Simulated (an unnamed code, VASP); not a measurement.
# GaAs (GaAs(110)): VASP beside the unnamed code, part 2 of 2

Aim: how closely do two programs agree when they are given the same cell, functional and k mesh? The cell is taken from a series of runs on this material, whose earlier steps may have relaxed, scaled, displaced or heated it; both programs get it as it stands.

VASP 6.6.1 and the unnamed code.

So far: Set-up; VASP: single point, PBE.

## Step 3: unnamed code: single point, PBE

Level of this step: the unnamed code beside VASP: Kohn-Sham DFT, plane waves, PBE (unnamed code).

The unnamed code runs on its default PAW (the set named soft_2) files.

The same cell, functional, mesh and smearing now go to the unnamed code, which takes its cutoff from its data sets.

input.yaml

```yaml
crystal:
  lattice:
    - [4.11418771, 0.0, 0.0]
    - [0.0, 5.81834006, 0.0]
    - [0.0, 0.0, 32.2185721]
  atoms:
    - { symbol: Ga, position: [0.0, 0.0598207, 0.26272885] }
    - { symbol: Ga, position: [0.5, 0.48486345, 0.30811003] }
    - { symbol: Ga, position: [0.0, 0.99145297, 0.37458738] }
    - { symbol: Ga, position: [0.5, 0.49144081, 0.43662408] }
    - { symbol: Ga, position: [0.0, 0.99347172, 0.5] }
    - { symbol: Ga, position: [0.5, 0.49144081, 0.56337592] }
    - { symbol: Ga, position: [0.0, 0.99145297, 0.62541262] }
    - { symbol: Ga, position: [0.5, 0.48486345, 0.69188997] }
    - { symbol: Ga, position: [0.0, 0.0598207, 0.73727115] }
    - { symbol: As, position: [0.0, 0.73368727, 0.31152774] }
    - { symbol: As, position: [0.5, 0.26499655, 0.2408892] }
    - { symbol: As, position: [0.0, 0.73958822, 0.43730724] }
    - { symbol: As, position: [0.5, 0.24167052, 0.37317112] }
    - { symbol: As, position: [0.0, 0.73958822, 0.56269276] }
    - { symbol: As, position: [0.5, 0.2414873, 0.5] }
    - { symbol: As, position: [0.0, 0.73368727, 0.68847226] }
    - { symbol: As, position: [0.5, 0.24167052, 0.62682888] }
    - { symbol: As, position: [0.5, 0.26499655, 0.7591108] }
hamiltonian:
  xc: pbe
  pseudopotentials: { kind: paw }
kpoints:
  mp_grid: { grid: [6, 4, 1] }
scf:
  occupations: { method: gaussian, width: 0.03 }
  n_extra_bands: 8
efield:
  axis: 3
  dipole_correction: true
  ramp_width: 0.04
output:
  forces: true
  eigenvalues: true
  write_density: true
  write_potential: true
  elf: true
  volumetric_format: npy
```

Run with:

```sh
dft run input.yaml --threads 8 --pin off --max-ram 18432MiB --backend cpu --events-out ev --progress --plain --runs-dir out
```

Numbers of over 12 decimals in the logs are rounded to 6 here.

Log:

```text
scf.n_extra_bands = 8 over 126 filled bands (N_el = 252.0): the run solves 134 bands
Engine: dft, aarch64-unknown-linux-gnu
Pseudopotentials: kind: paw
Pseudopotential: Ga, paw, valence charge 13, recommended cutoff 420 eV (normal), Ga.paw
Pseudopotential: As, paw, valence charge 15, recommended cutoff 420 eV (normal), As.paw
Functional definition: PBE
  parameter kappa = 0.804
  parameter beta = 0.066725
  exchange = pbe_x(kappa = kappa, mu = beta*pi^2/3)
  correlation = pbe_c(beta = beta)
Crystal: 18 atoms, lattice volume = 771.240 Å³
Basis set: ecut = 420 eV, 15041 PW (Γ), exchange–correlation on 60×80×432 points (8 copies of the dense FFT grid, shifted against one another)
Bands: 134, of which v1, the nominal top of the filled ones, is band 126 counted from 1 (125 counted from 0)
Symmetry: 2 space group operations
k-points: 12 of 24 (time reversal used)
Non-local potential: Ga, projectors of the file, l = 0: 2, l = 1: 2, l = 2: 3, l = 3: 1
Non-local potential: As, projectors of the file, l = 0: 2, l = 1: 2, l = 2: 3, l = 3: 1
PAW form: soft (Blöchl's): semilocal exchange-correlation on the pseudo side does not see the compensation charge
PAW one-centre angular grid: Ga, 590 points (default); XC on 64 Gauss nodes
PAW one-centre angular grid: As, 590 points (default); XC on 64 Gauss nodes
Initial density: superposition of atomic densities (neutral atoms: chi_scale 0, normalization atom), corrected by the library's trained network
Initial wavefunctions: pseudopotential atomic-orbital guess
Functional: x = pbe(κ = 0.804, μ = 0.219515), c = pbe(β = 0.066725)
SCF iter   1: F=—  HF=-77756.980651 eV  |F-HF|=—  |Δ(HF+E_count)|=         —  Δρ=1.65e-3  dr2=1.13e-1  ethr=1.77e-3  p=0.000 e·Å  D=1.14e-13 V/Å  ΔV_dip=-0.00 eV  dr2_dipole=1.27e-10  V_vac-E_F(+/−)=4.54/4.54 eV  ⟨swp⟩=6.2  Hψ=5971  notcnv=0  defer=1
efield: sawtooth ramp at fractional position 0.9800 (placed from the atoms, in the widest stretch of the axis that holds none; the zero of the levels goes with the place), width 0.0400; the density the first Hamiltonian is built on has a dipole p = 0.000 e·Å; the dipole correction subtracts the counter field D = 1.14e-13 V/Å, which shifts the + side's vacuum level by -0.00 eV against the − side's; the planar-averaged density in the ramp window peaks in size at 9.2e-6 e/Å³
preconditioner: auto → Resta (q_TF=auto, 2.264 Å⁻¹)  ε∞=2.9  [insulator: Δε(μ)=0.515 eV  Ē_g=12.401 eV  σ=0.030 eV  W_gap=1.00  n_scr=164 (ndim 8)  ℏωp=17.0 eV  f_vac=0.432  D(μ)=0.00/eV (n_scr^D=0)  ε∞_Penn≈2.9  vacuum switching on, ρ_ref=1.1e-2 e/Å³]
SCF iter   2: F=—  HF=-77756.968784 eV  |F-HF|=—  |Δ(HF+E_count)|=   1.19e-2  Δρ=1.02e-3  dr2=9.21e-2  ethr=4.49e-5  p=0.000 e·Å  D=1.06e-6 V/Å  ΔV_dip=-0.00 eV  dr2_dipole=2.83e-10  V_vac-E_F(+/−)=4.80/4.80 eV  ⟨swp⟩=3.8  Hψ=3207  notcnv=0  defer=25
SCF iter   3: F=—  HF=-77756.960430 eV  |F-HF|=—  |Δ(HF+E_count)|=   8.35e-3  Δρ=6.28e-4  dr2=5.08e-3  ethr=3.65e-5  p=0.000 e·Å  D=2.08e-7 V/Å  ΔV_dip=-0.00 eV  dr2_dipole=3.19e-11  V_vac-E_F(+/−)=4.66/4.66 eV  ⟨swp⟩=2.5  Hψ=1862  notcnv=0  defer=25
SCF iter   4: F=—  HF=-77756.961531 eV  |F-HF|=—  |Δ(HF+E_count)|=   1.10e-3  Δρ=2.95e-4  dr2=7.59e-4  ethr=2.01e-6  p=0.000 e·Å  D=2.19e-6 V/Å  ΔV_dip=-0.00 eV  dr2_dipole=1.38e-9  V_vac-E_F(+/−)=4.66/4.66 eV  ⟨swp⟩=2.0  Hψ=2646  notcnv=0  defer=25
SCF iter   5: F=—  HF=-77756.961228 eV  |F-HF|=—  |Δ(HF+E_count)|=   3.02e-4  Δρ=1.15e-4  dr2=1.22e-4  ethr=3.01e-7  p=-0.000 e·Å  D=-1.31e-6 V/Å  ΔV_dip=0.00 eV  dr2_dipole=7.96e-10  V_vac-E_F(+/−)=4.66/4.66 eV  ⟨swp⟩=2.0  Hψ=2675  notcnv=0  defer=25
SCF iter   6: F=—  HF=-77756.961312 eV  |F-HF|=—  |Δ(HF+E_count)|=   8.34e-5  Δρ=5.27e-5  dr2=1.94e-5  ethr=4.85e-8  p=0.000 e·Å  D=1.04e-5 V/Å  ΔV_dip=-0.00 eV  dr2_dipole=4.66e-8  V_vac-E_F(+/−)=4.66/4.66 eV  ⟨swp⟩=2.0  Hψ=3095  notcnv=0  defer=25
SCF iter   7: F=—  HF=-77756.961409 eV  |F-HF|=—  |Δ(HF+E_count)|=   9.78e-5  Δρ=1.72e-5  dr2=5.32e-6  ethr=7.69e-9  p=-0.000 e·Å  D=-2.32e-5 V/Å  ΔV_dip=0.00 eV  dr2_dipole=2.35e-7  V_vac-E_F(+/−)=4.66/4.65 eV  ⟨swp⟩=2.0  Hψ=3120  notcnv=0  defer=25
SCF iter   8: F=—  HF=-77756.961410 eV  |F-HF|=—  |Δ(HF+E_count)|=   5.16e-7  Δρ=7.31e-6  dr2=1.20e-6  ethr=2.11e-9  p=0.000 e·Å  D=4.49e-5 V/Å  ΔV_dip=-0.00 eV  dr2_dipole=8.77e-7  V_vac-E_F(+/−)=4.65/4.66 eV  ⟨swp⟩=2.0  Hψ=2978  notcnv=0  defer=25
SCF iter   9: F=—  HF=-77756.961410 eV  |F-HF|=—  |Δ(HF+E_count)|=   3.47e-7  Δρ=4.22e-6  dr2=1.44e-6  ethr=4.74e-10  p=-0.000 e·Å  D=-5.69e-5 V/Å  ΔV_dip=0.00 eV  dr2_dipole=1.41e-6  V_vac-E_F(+/−)=4.66/4.65 eV  ⟨swp⟩=2.0  Hψ=2241  notcnv=0  defer=25
SCF iter  10: F=—  HF=-77756.961410 eV  |F-HF|=—  |Δ(HF+E_count)|=   4.64e-8  Δρ=1.97e-6  dr2=1.13e-7  ethr=4.74e-10  p=-0.000 e·Å  D=-1.20e-5 V/Å  ΔV_dip=0.00 eV  dr2_dipole=6.23e-8  V_vac-E_F(+/−)=4.65/4.65 eV  ⟨swp⟩=2.0  Hψ=1799  notcnv=0  defer=25
[...]
SCF converged after 11 iterations
Free energy (F): -77756.961410 eV
Harris-Foulkes:  -77756.961410 eV  (|F-HF|=1.36e-8)
Internal energy: -77756.961410 eV  (E = F + TS)
E sigma→0 (E₀):  -77756.961410 eV
Fermi energy:    2.225256 eV
Dipole field:    D = 0.000042 V/Å  (p = 0.000178 e·Å, saw-weighted, corrected)
Work function:   Φ+ = 4.6534 eV   Φ− = 4.6547 eV
Levels:          The Fermi level and band energies are counted from a zero that moves with the ramp; work functions are not
--- Per-component energies (eV) ---
  E_band       = -4325.022414
  E_kinetic    = 1954.117139
  E_local      = -283443.236526  (includes V_loc(G=0)·N_el)
  E_nonlocal   = -2214.920371
  E_hartree    = 141107.204751
  E_xc         = -1326.008442
  E_vxc        = -1222.956139  (∫ρ·V_xc dr)
  E_paw        = -34415.720205  (= ΣΔE_a)
  E_vpaw       = -1612.371919  (= ΣTr[D̂ρ^β])
  E_aug_tail   = -0.001000  (compensation charges beyond the density's cutoff)
  E_efield     = 0.000000  (sawtooth field / dipole correction)
  E_vefield    = 0.000000  (∫n·V_field dr)
  E_ewald      = 100581.603244
  E_smearing   = -0.000000  (= −TS)
  E_closure    = 0.000000  (closes the sum)
  Σ components = -77756.961410   (vs F -77756.961410, Δ=0.00e0)
--- Forces (eV/Å), atoms counted from 1 ---
  atom   1  Ga     0.00000000     0.01435394    -0.01069521
  atom   2  Ga    -0.00000000     0.00009950     0.00831849
  atom   3  Ga    -0.00000000    -0.00056226     0.00741356
  atom   4  Ga    -0.00000000    -0.01753403    -0.01523069
  atom   5  Ga    -0.00000000    -0.01048948     0.00001448
  atom   6  Ga    -0.00000000    -0.01753098     0.01525810
  atom   7  Ga    -0.00000000    -0.00055787    -0.00739092
  atom   8  Ga    -0.00000000     0.00010701    -0.00830075
  atom   9  Ga     0.00000000     0.01436704     0.01069929
  atom  10  As     0.00000000     0.02523081     0.00535001
  atom  11  As    -0.00000000    -0.01798010     0.09232637
  atom  12  As     0.00000000     0.01055773    -0.00513297
  atom  13  As    -0.00000000    -0.00295424     0.01429158
  atom  14  As     0.00000000     0.01055700     0.00510249
  atom  15  As    -0.00000000    -0.01194157    -0.00001653
  atom  16  As     0.00000000     0.02522607    -0.00537255
  atom  17  As    -0.00000000    -0.00295755    -0.01432045
  atom  18  As    -0.00000000    -0.01797848    -0.09233269
  max |Σ_I F_I| component: 1.84e-5 eV/Å
--- Band table (eV; the first three rows and the last of 12) ---
  k-point 0: bands = [... 122 lower, 1.7022, 1.7420, 1.8377, 1.9332, 2.5173, 3.3073, 3.4891, 3.5711, ... 4 higher]
  k-point 1: bands = [... 122 lower, 1.3884, 1.3975, 1.4926, 1.5438, 3.1903, 3.2132, 3.3767, 3.4982, ... 4 higher]
  k-point 2: bands = [... 122 lower, 0.9470, 0.9854, 1.1155, 1.1511, 2.8206, 2.9514, 3.1054, 3.4194, ... 4 higher]
  k-point 11: bands = [... 122 lower, 0.7339, 0.8686, 1.1507, 1.2689, 2.8426, 3.4254, 3.4465, 4.3973, ... 4 higher]
```

Run time: 52 s. Hardware: 8 threads of Arm Neoverse N1, shared host; peak memory 4.1 GiB.

## Step 4: Side by side

Known differences besides the potentials themselves: the data sets hold 252 valence electrons in the unnamed code (default PAW (the set named soft_2) files) and 162 in VASP; the cutoff is 420 eV in the unnamed code and 650 eV in VASP; VASP leaves aspherical gradient terms in its spheres out (LASPH is not set), the unnamed code keeps them. Total energies have different zeros and are not compared.

Both answers:

```csv
quantity,unnamed code,VASP,difference
gap on the k mesh (eV),0.584,0.574,+0.011
```

At this near-relaxed geometry the largest component of a force difference is 31 meV/Å. A gap on the mesh is an upper bound, since the band edges may lie between its points.

## Step 5: What the set-up changes

Further runs change the set-up of one program: the unnamed code's method, potentials or start, or VASP's data sets, cutoff or form of LDA. The table gives the unnamed code less VASP for each quantity, since a change that brings one quantity closer may part another.

```csv
run,r.m.s. force difference (meV/Å),gap on the k mesh (eV)
as above,7.1,0.011
VASP with the data sets Ga_h and As,6.7,0.0012
```

## Step 6: What came out

```yaml
difference_in_gap_on_the_k_mesh_single_point_pbe: 0.011 eV
r_m_s_force_difference_single_point_pbe: 7.1 meV/Å
```

In words: The r.m.s. force difference is 7.1 meV/Å (single point, PBE), within the 12 meV/Å picked in this series as the mark of a large difference. Single point, PBE, VASP with the data sets Ga_h and As: the difference in gap on the k mesh goes from 0.011 to 0.0012 eV. Such differences can come from data sets, numerical settings and the points named under the comparisons, not from the functional's error against experiment.

[Lines on the potential files, build, host, timing and source positions are cut from VASP's logs without a mark.]

[Logs are printed without paths, hosts, clocks, repeated set-up lines and the standing remarks that a program may print on its own settings, such as how far it seeks lower states.]

[Hosts, paths, dates, database ids (printed as entryN), source tags and the programs' standing remarks are cut or masked in the printed files.]
